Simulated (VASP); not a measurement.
OSZICAR of a VASP run on Co:

**OSZICAR**
```
       N       E                     dE             d eps       ncg     rms          rms(c)
DAV:   1    -0.956806133388E+02   -0.95681E+02   -0.68256E-04 11320   0.530E-01    0.341E-01
DAV:   2    -0.957081501756E+02   -0.27537E-01   -0.44639E-02 10600   0.418E+00    0.240E+00
DAV:   3    -0.956811485457E+02    0.27002E-01   -0.37760E-02 10248   0.370E+00    0.512E-01
DAV:   4    -0.956799872395E+02    0.11613E-02   -0.43374E-03 11616   0.852E-01    0.118E-01
DAV:   5    -0.956800165997E+02   -0.29360E-04   -0.50877E-04 10920   0.288E-01    0.108E-01
DAV:   6    -0.956799766171E+02    0.39983E-04   -0.13930E-04  9320   0.178E-01    0.248E-02
DAV:   7    -0.956799786878E+02   -0.20707E-05   -0.26742E-05  9736   0.634E-02    0.205E-02
DAV:   8    -0.956799774492E+02    0.12386E-05   -0.80157E-06  8808   0.401E-02    0.897E-03
DAV:   9    -0.956799776489E+02   -0.19976E-06   -0.14424E-06  4984   0.188E-02
   1 F= -.95679978E+02 E0= -.95679550E+02  d E =-.128258E-02  mag=    23.0558
```

Problem. Which electronic solver shows in the log?

Solution. It is blocked Davidson (ALGO = Normal, or the opening steps of other solvers). The INCAR had ALGO = Normal.

Problem. How was spin treated?

Solution. Collinear spin (ISPIN = 2): the summary line carries one mag value, 23.06 μB in the cell.

Problem. Can the final energy be trusted as converged?

Solution. The calculation finished and met its thresholds. It stopped with EDIFF = 1E-6, NELM = 100 (PBE GGA, plane waves, VASP's PBE PAW potentials (set 64)).

The cell is a thin slab with vacuum, built from Co (hcp): (100) face.
